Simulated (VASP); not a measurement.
A VASP calculation is set up with these files.

INCAR:
```
SYSTEM = MgI2
PREC = Accurate
ENCUT = 400
EDIFF = 1E-6
NELM = 100
ALGO = Normal
LREAL = .FALSE.
LASPH = .TRUE.
ISMEAR = 0
SIGMA = 0.05
GGA = PE
LMAXMIX = 4
LWAVE = .FALSE.
LCHARG = .FALSE.
ISIF = 2
IBRION = 0
NSW = 3
TEBEG = 300
```

### KPOINTS
```
Automatic mesh
0
Gamma
5 5 3
0 0 0
```

### POSCAR
```
MgI2
1
    2.1165000000    -3.6658850000     0.0000000000
    2.1165000000     3.6658850000     0.0000000000
    0.0000000000     0.0000000000     6.9972000000
Mg I
1 2
Direct
  0.0000000000   0.0000000000   0.0000000000
  0.3333330000   0.6666670000   0.2420000000
  0.6666670000   0.3333330000   0.7580000000
```

POTCAR, in this order: Mg I (PBE.64 set). Program: vasp_std.

Output

standard output:
```
 POSCAR found type information on POSCAR MgI
 POSCAR found :  2 types and       3 ions
 Reading from existing POTCAR

 -----------------------------------------------------------------------------
|                                                                             |
|     EEEEEEE  RRRRRR   RRRRRR   OOOOOOO  RRRRRR      ###     ###     ###     |
|     E        R     R  R     R  O     O  R     R     ###     ###     ###     |
|     E        R     R  R     R  O     O  R     R     ###     ###     ###     |
|     EEEEE    RRRRRR   RRRRRR   O     O  RRRRRR       #       #       #      |
|     E        R   R    R   R    O     O  R   R                               |
|     E        R    R   R    R   O     O  R    R      ###     ###     ###     |
|     EEEEEEE  R     R  R     R  OOOOOOO  R     R     ###     ###     ###     |
|                                                                             |
|     Fatal error! IBRION=0, but no entry for POTIM on file INCAR. MUST       |
|     be specified!                                                           |
|                                                                             |
|       ---->  I REFUSE TO CONTINUE WITH THIS SICK JOB ... BYE!!! <----       |
|                                                                             |
 -----------------------------------------------------------------------------
```

Q: From input and log, find the fault in this run and mend it.

A: The cause: molecular dynamics (IBRION = 0) was asked for without POTIM. VASP stops with an error: Fatal error! IBRION=0, but no entry for POTIM on file INCAR. MUST be specified! ----> I REFUSE TO CONTINUE WITH THIS SICK JOB ... BYE!!! <---- To mend it, set POTIM to the time step in fs (1 to 2 fs suits most solids). The plain static run on this cell (PBE GGA, plane waves, VASP's PBE PAW potentials (set 64)) converges, and its OSZICAR ends with
```
   1 F= -.77058520E+01 E0= -.77058520E+01  d E =-.909084E-12
```

The compound is MgI2 in the 1T layered structure. The cell was not relaxed at this level.
